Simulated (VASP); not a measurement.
Method: PBEsol GGA, VASP's PBE PAW potentials (set 64) (plane waves; VASP 6.6.1).

Gaps are without spin-orbit coupling.

The volume per atom is 5.88 Å³/atom, the band gap (over mesh and band path) is 4.94 eV and the smallest direct gap (over mesh and band path) is 8.20 eV. The Hill bulk modulus comes out as 3870 kbar and the Hill shear modulus is 389 GPa.

Problem. Which relaxed crystal gives these values?
A. BN, P6_3mc (186)
B. Ca2H3Br, P-3m1 (164)
C. Mg3Sb2, P-3m1 (164)
D. BaS3, P-42_1m (113)

Solution. A, BN, P6_3mc (186)
